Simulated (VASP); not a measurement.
# NaHg2 (P1) in VASP: further runs

Runs on NaHg2. Level: PBE. Tasks: single point.

Everything below comes from runs of VASP 6.6.1. Logs are shortened: lines on timing, memory, paths and dates and some standing lists are left out, and cuts for length are marked.

## 1. The cell of the first run

The typed cell holds 6 atoms: a = 5.067 Å, b = 5.772 Å, c = 5.887 Å, α = 113.43°, β = 114.59°, γ = 66.29°.

## 2. Single point, PBE

Contents of INCAR:

```
ALGO = Normal
EDIFF = 1E-7
ENCUT = 520
GGA = PE
ISIF = 2
ISMEAR = 0
LASPH = T
LCHARG = F
LREAL = F
LWAVE = F
NBANDS = 40
NELM = 100
PREC = Accurate
SIGMA = 0.1
```

Contents of KPOINTS:

```
k-points
0
Gamma
  3 3 3
```

Contents of POSCAR:

```
NaHg2
1.0
    2.6085150000      4.3440180000     -0.0509880000
   -2.4141710000      4.1939940000      3.1466590000
    2.4166380000     -4.2710570000      3.2524760000
Hg Na
4 2
Direct
    0.3086797300      0.4199166953      0.0725706549
    0.3188886931      0.9052338864      0.5839560818
    0.6553178250      0.0881723401      0.4276514439
    0.6772667049      0.5666157491      0.9071039812
    0.9906527650      0.0131443865      0.9845691409
    0.9836041076      0.4849884339      0.4770300490
```

Potentials or basis: VASP PAW PBE potentials, release 64 (Hg, Na_pv).

On the command line:

```bash
$ cat potpaw_PBE.64/Hg/POTCAR potpaw_PBE.64/Na_pv/POTCAR > POTCAR
$ mpirun -np 1 vasp_std > vasp.out
```

OUTCAR:

```text
EDIFF = 1E-7
   ENCUT = 520
   GGA = PE
   ISIF = 2
   ISMEAR = 0
   LASPH = T
   LREAL = F
   NELM = 100
   PREC = Accurate

 ion  position               nearest neighbor table
   1  0.309  0.420  0.073-   4 2.79   3 2.92   4 2.93   5 3.12   2 3.19   2 3.21   6 3.25   5 3.30
                             6 3.30   6 3.32
   2  0.319  0.905  0.584-   4 2.82   3 2.90   3 2.93   5 3.16   1 3.19   1 3.21   6 3.22   6 3.27

   3  0.655  0.088  0.428-   2 2.90   1 2.92   2 2.93   4 3.06   5 3.12   6 3.20   6 3.27   6 3.31
                             4 3.34
   4  0.677  0.567  0.907-   1 2.79   2 2.82   1 2.93   3 3.06   5 3.07   6 3.20   6 3.28   3 3.34

   5  0.991  0.013  0.985-   4 3.07   3 3.12   1 3.12   2 3.16   1 3.30
   6  0.984  0.485  0.477-   4 3.20   3 3.20   2 3.22   1 3.25   2 3.27   3 3.27   4 3.28   1 3.30
                             3 3.31   1 3.32

  LATTYP: Found a triclinic cell.
 ALAT       =     5.9560748981
 B/A-ratio  =     1.4278989141
 C/A-ratio  =     2.3271313633
 COS(alpha) =     0.0010805159
 COS(beta)  =     0.6642779501
 COS(gamma) =     0.7219858748

  Lattice vectors:

 A1 = (   5.0226860000,   0.1500240000,  -3.1976470000)
 A2 = (   7.4393240000,  -4.1210330000,   0.0548290000)
 A3 = (   2.6035810000,   4.4981440000, -12.8492580000)

Analysis of symmetry for initial positions (statically):
=====================================================================
 Subroutine PRICEL returns:
 Original cell was already a primitive cell.

 Routine SETGRP: Setting up the symmetry group for a
 triclinic supercell.

 Subroutine GETGRP returns: Found  1 space group operations
 (whereof  1 operations were pure point group operations)
 out of a pool of  2 trial point group operations.

The static configuration has the point symmetry C_1 .

Analysis of symmetry for dynamics (positions and initial velocities):
=====================================================================
 Subroutine PRICEL returns:
 Original cell was already a primitive cell.

 Routine SETGRP: Setting up the symmetry group for a
 triclinic supercell.

 Subroutine GETGRP returns: Found  1 space group operations
 (whereof  1 operations were pure point group operations)
 out of a pool of  2 trial point group operations.

The dynamic configuration has the point symmetry C_1 .

 Subroutine INISYM returns: Found  1 space group operations
 (whereof  1 operations are pure point group operations),
 and found     1 'primitive' translations

----------------------------------------------------------------------------------------

                                     Primitive cell

  volume of cell :     137.7735

  direct lattice vectors                    reciprocal lattice vectors
     2.608515000  4.344018000 -0.050988000     0.196557600  0.112186822  0.001275258
    -2.414171000  4.193994000  3.146659000    -0.100970387  0.062474664  0.157062412
     2.416638000 -4.271057000  3.252476000     0.100766756 -0.058683379  0.155525566

  length of vectors
     5.067291453  5.772284656  5.887331080     0.226323661  0.196892621  0.194385904

  position of ions in fractional coordinates (direct lattice)
     0.308679730  0.419916695  0.072570655
     0.318888693  0.905233886  0.583956082
     0.655317825  0.088172340  0.427651444
     0.677266705  0.566615749  0.907103981
     0.990652765  0.013144387  0.984569141
     0.983604108  0.484988434  0.477030049

  ion indices of the primitive-cell ions
   primitive index   ion index
                 1           1
                 2           2
                 3           3
                 4           4
                 5           5
                 6           6

----------------------------------------------------------------------------------------

 KPOINTS: k-points

Automatic generation of k-mesh.
 Grid dimensions read from file:
 generate k-points for:    3    3    3

 Generating k-lattice:

  Cartesian coordinates                     Fractional coordinates (reciprocal lattice)
     0.065519200  0.037395607  0.000425086     0.333333333 -0.000000000  0.000000000
    -0.033656796  0.020824888  0.052354137     0.000000000  0.333333333  0.000000000
     0.033588919 -0.019561126  0.051841855     0.000000000 -0.000000000  0.333333333

  Length of vectors
     0.075441220  0.065630874  0.064795301

  Shift w.r.t. Gamma in fractional coordinates (k-lattice)
     0.000000000  0.000000000  0.000000000

 Subroutine IBZKPT returns following result:
 ===========================================

 Found     14 irreducible k-points:

 Following reciprocal coordinates:
            Coordinates               Weight
  0.000000  0.000000  0.000000      1.000000
  0.333333 -0.000000  0.000000      2.000000
 -0.000000  0.333333  0.000000      2.000000
  0.333333  0.333333  0.000000      2.000000
 -0.333333  0.333333  0.000000      2.000000
  0.000000  0.000000  0.333333      2.000000
  0.333333 -0.000000  0.333333      2.000000
 -0.333333  0.000000  0.333333      2.000000
 -0.000000  0.333333  0.333333      2.000000
  0.333333  0.333333  0.333333      2.000000
 -0.333333  0.333333  0.333333      2.000000
  0.000000 -0.333333  0.333333      2.000000
  0.333333 -0.333333  0.333333      2.000000
 -0.333333 -0.333333  0.333333      2.000000
   k-points           NKPTS =     14   k-points in BZ     NKDIM =     14   number of bands    NBANDS=     40
   number of dos      NEDOS =    301   number of ions     NIONS =      6
   total plane-waves  NPLWV =  92160
   dimension x,y,z NGX =    40 NGY =   48 NGZ =   48
   dimension x,y,z NGXF=    80 NGYF=   96 NGZF=   96
   ions per type =               4   2
   NGX,Y,Z   is equivalent  to a cutoff of  13.12, 13.82, 13.55 a.u.
   NGXF,Y,Z  is equivalent  to a cutoff of  26.25, 27.65, 27.11 a.u.
 SYSTEM =  unknown system
   PREC   = accura    normal or accurate (medium, high low for compatibility)
   ISTART =      0    job   : 0-new  1-cont  2-samecut
   ICHARG =      2    charge: 1-file 2-atom 10-const
   ISPIN  =      1    spin polarized calculation?
   LNONCOLLINEAR =      F non collinear calculations
   LSORBIT =      F    spin-orbit coupling
   LASPH  =      T    aspherical Exc in radial PAW
   ENCUT  =  520.0 eV  38.22 Ry    6.18 a.u.   9.42 10.73 10.95*2*pi/ulx,y,z
   NELM   =    100;   NELMIN=  2; NELMDL= -5     # of ELM steps
   EDIFF  = 0.1E-06   stopping-criterion for ELM
   LREAL  =      F    real-space projection
   EDIFFG = 0.1E-05   stopping-criterion for IOM
   NSW    =      0    number of steps for IOM
   IBRION =     -1    ionic relax: 0-MD 1-quasi-New 2-CG
   NFREE  =      0    steps in history (QN), initial steepest desc. (CG)
   ISIF   =      2    stress and relaxation
   ISYM   =      2    0-nonsym 1-usesym 2-fastsym
   POTIM  = 0.5000    time-step for ionic-motion
   TEBEG  =    0.0;   TEEND  =   0.0 temperature during run
   PSTRESS=    0.0 pullay stress
   NELECT =      62.0000    total number of electrons
   NUPDOWN=      -1.0000    fix difference up-down
   EMIN   =  10.00;   EMAX   =-10.00  energy-range for DOS
   EFERMI =   0.00;   METHOD = LEGACY
   ISMEAR =     0;   SIGMA  =   0.10  broadening in eV -4-tet -1-fermi 0-gaus
   EFERMI_NEDOS =   21; number of points for ismear=-14 and -15
   IALGO  =     38    algorithm
   IMIX   =      4    mixing-type and parameters
     AMIX     =   0.40;   BMIX     =  1.00
     AMIX_MAG =   1.60;   BMIX_MAG =  1.00
  volume/ion in A,a.u.               =      22.96       154.96
  Fermi-wavevector in a.u.,A,eV,Ry     =   1.254537  2.370731 21.413711  1.573863
  Thomas-Fermi vector in A             =   2.388337
   LORBIT       =      0    0 simple, 1 ext, 2 COOP (PROOUT), +10 PAW based schemes
   GGA     = PE    functional components
   LHFCALC =     F    Hartree Fock is set to
   AEXX    =    0.0000 exact exchange contribution
   IVDW    =     0    specifies the selected vdW correction
   LEPSILON=     F    determine dielectric tensor
   LRPA    =     F    only Hartree local field effects (RPA)
 non-spin polarized calculation
 Gauss-broadening in eV      SIGMA  =   0.10
  energy-cutoff  :      520.00
  volume of cell :      137.77
 maximum number of plane-waves:      3721
 NGX is ok and might be reduce to    40
   NGX = 19   NGY = 21   NGZ = 21

 number of electron      61.9999998 magnetization

 Free energy of the ion-electron system (eV)
  ---------------------------------------------------
  ext. energy  EPLUGINS =         0.00000000
  ---------------------------------------------------
  free energy    TOTEN  =        -4.67392484 eV

  energy without entropy =       -4.66294284  energy(sigma->0) =       -4.66843384

 E-fermi :   2.5165     XC(G=0):  -9.9341

 val. band max:        2.5003383203   @ k =  -0.3333   0.0000   0.3333
 cond. band min:       2.5921023455   @ k =   0.3333  -0.0000   0.0000
 fundamental gap:      0.0917640252
 Fermi energy:         2.5165128435

 k-point     1 :       0.0000    0.0000    0.0000
  band No.  band energies     occupation
      1     -21.8798      2.00000
      2     -21.8079      2.00000
      3     -21.7974      2.00000
      4     -21.7876      2.00000
      5     -21.7863      2.00000
      6     -21.7788      2.00000
[... 32 lines left out ...]
     39       6.8527      0.00000
     40       8.1164      0.00000

 k-point     2 :       0.3333   -0.0000    0.0000
  band No.  band energies     occupation
      1     -21.8798      2.00000
      2     -21.8079      2.00000
      3     -21.7985      2.00000
      4     -21.7877      2.00000
      5     -21.7863      2.00000
      6     -21.7791      2.00000
[... 32 lines left out ...]
     39       9.1502      0.00000
     40      10.6960      0.00000

 k-point     3 :      -0.0000    0.3333    0.0000
  band No.  band energies     occupation
      1     -21.8606      2.00000
      2     -21.8085      2.00000
      3     -21.8057      2.00000
      4     -21.7962      2.00000
      5     -21.7878      2.00000
      6     -21.7798      2.00000
[... 423 lines left out ...]
  band No.  band energies     occupation
      1     -21.8801      2.00000
      2     -21.8089      2.00000
      3     -21.7982      2.00000
      4     -21.7877      2.00000
      5     -21.7861      2.00000
      6     -21.7789      2.00000
[... 32 lines left out ...]
     39       9.2538      0.00000
     40       9.4304      0.00000

 k-point    14 :      -0.3333   -0.3333    0.3333
  band No.  band energies     occupation
      1     -21.8799      2.00000
      2     -21.8088      2.00000
      3     -21.7978      2.00000
      4     -21.7877      2.00000
      5     -21.7862      2.00000
      6     -21.7790      2.00000
[... 32 lines left out ...]
     39       9.6461      0.00000
     40      10.9153      0.00000

------------------------ aborting loop because EDIFF is reached ----------------------------------------

  FORCE on cell =-STRESS in cart. coord.  units (eV):
  Direction    XX          YY          ZZ          XY          YZ          ZX
  --------------------------------------------------------------------------------------
  -------------------------------------------------------------------------------------
  Total        4.0630889      3.0868830      2.4221578     -0.5238409      0.2930844     -0.0645842
  in kB       47.2499411     35.8975758     28.1674404     -6.0917819      3.4082984     -0.7510538
  external PRESSURE =      37.1049858 kB  Pullay stress =       0.0000000 kB

 VOLUME and BASIS-vectors are now :
 -----------------------------------------------------------------------------
  energy-cutoff  :      520.00
  volume of cell :      137.77
      direct lattice vectors                 reciprocal lattice vectors
     2.608515000  4.344018000 -0.050988000     0.196557600  0.112186822  0.001275258
    -2.414171000  4.193994000  3.146659000    -0.100970387  0.062474664  0.157062412
     2.416638000 -4.271057000  3.252476000     0.100766756 -0.058683379  0.155525566

 POSITION                                       TOTAL-FORCE (eV/Angst)
 -----------------------------------------------------------------------------------
     -0.03318      2.79209      1.54163         0.458534      0.335214      0.108691
      0.05765      2.68769      4.73151        -0.176256      0.157503     -0.106472
      2.53002      1.38998      1.63496        -0.141066      0.106442     -0.242867
      2.59090      1.44415      4.69875        -0.382283     -0.283363      0.187946
      4.93175      0.15339      3.19314         0.214125     -0.292598     -0.126515
      2.54771      4.26941      3.02747         0.026947     -0.023198      0.179217
 -----------------------------------------------------------------------------------
    total drift:                                0.000401     -0.000148      0.000343

  FREE ENERGIE OF THE ION-ELECTRON SYSTEM (eV)
  ---------------------------------------------------
  free  energy   TOTEN  =        -4.6739248368 eV

  energy  without entropy=       -4.6629428358  energy(sigma->0) =       -4.66843384
```

It took 88 s on 1 thread of AMD EPYC 7R43 (Zen 3), shared host; peak memory 0.27 GiB.

What came out:

```yaml
Free_energy: -4.6739 eV
Pressure: 3.7 GPa
Largest_force: 0.578 eV/Å
Band_gap_on_the_k_mesh: zero (bands 31 and 32 overlap by 1.33 eV)
```

Forces in eV/Å, atoms in the order of the input:
```
Hg   0.459  0.335  0.109
Hg  -0.176  0.158 -0.106
Hg  -0.141  0.106 -0.243
Hg  -0.382 -0.283  0.188
Na   0.214 -0.293 -0.127
Na   0.027 -0.023  0.179
```

Stress tensor (GPa, compression positive):
```
 4.72 -0.61 -0.08
-0.61  3.59  0.34
-0.08  0.34  2.82
```

Levels at points of the mesh, in eV from the Fermi level:
```
           k point  band 28  band 29  band 30  band 31  band 32  band 33  band 34  band 35
(0.00, 0.00, 0.00)    -2.66    -1.83    -0.32     0.19     1.12     1.36     1.63     1.93
```

Caveat: the k points lie up to 0.47 Å⁻¹ apart, too coarse for converged energies and pressures of a metal; spin-orbit coupling is left out, which moves the levels of the heavy elements.

## 3. Single point, PBE

Contents of INCAR:

```
  PREC = Accurate
  ENCUT = 520
  EDIFF = 1E-6
  ISMEAR = 0
  SIGMA = 0.1
  LREAL = F
  LASPH = T
  NELM = 100
  ALGO = Normal
  ISIF = 2
  LWAVE = F
  LCHARG = F
  GGA = PE
  NBANDS = 40
```

Contents of KPOINTS:

```
regular mesh
0
Gamma
  3 3 3
```

Contents of POSCAR:

```
NaHg2
1.0
    2.6085150000      4.3440180000     -0.0509880000
   -2.4141710000      4.1939940000      3.1466590000
    2.4166380000     -4.2710570000      3.2524760000
Hg Na
4 2
Direct
    0.3199183148      0.4134044480      0.0727615417
    0.3129525631      0.9080478325      0.5880944058
    0.6552017102      0.0953092287      0.4355957685
    0.6652215494      0.5721154299      0.9149070277
    0.9883539341      0.0073109693      0.9765363566
    0.9744722607      0.4775673068      0.4719865505
```

Potentials or basis: VASP PAW PBE potentials, release 64 (Hg, Na_pv).

On the command line:

```bash
$ cat potpaw_PBE.64/Hg/POTCAR potpaw_PBE.64/Na_pv/POTCAR > POTCAR
$ mpirun -np 1 vasp_std > vasp.out
```

Wall time 77 s (1 thread of AMD EPYC 7R43 (Zen 3), shared host); peak memory 0.27 GiB.

The run converged. Its results:

* Free energy: -4.6715 eV
* Pressure: 3.7 GPa
* Largest force: 0.418 eV/Å
* Band gap on the k mesh: zero (bands 31 and 32 overlap by 1.34 eV)

Forces on the atoms (eV/Å):
```
Hg   0.058 -0.095  0.152
Hg  -0.116  0.247 -0.205
Hg  -0.176 -0.022 -0.329
Hg  -0.076  0.141  0.165
Na   0.256 -0.328 -0.041
Na   0.053  0.057  0.258
```

Stress tensor (GPa, compression positive):
```
 4.34 -0.97  0.00
-0.97  3.99  0.24
 0.00  0.24  2.75
```

Levels at points of the mesh, in eV from the Fermi level:
```csv
k point,band 29,band 30,band 31,band 32,band 33,band 34
"(0.00, 0.00, 0.00)",-1.84,-0.28,0.14,1.19,1.35,1.58
```

Caveat: the k points lie up to 0.47 Å⁻¹ apart, too coarse for converged energies and pressures of a metal; spin-orbit coupling is left out, which moves the levels of the heavy elements.
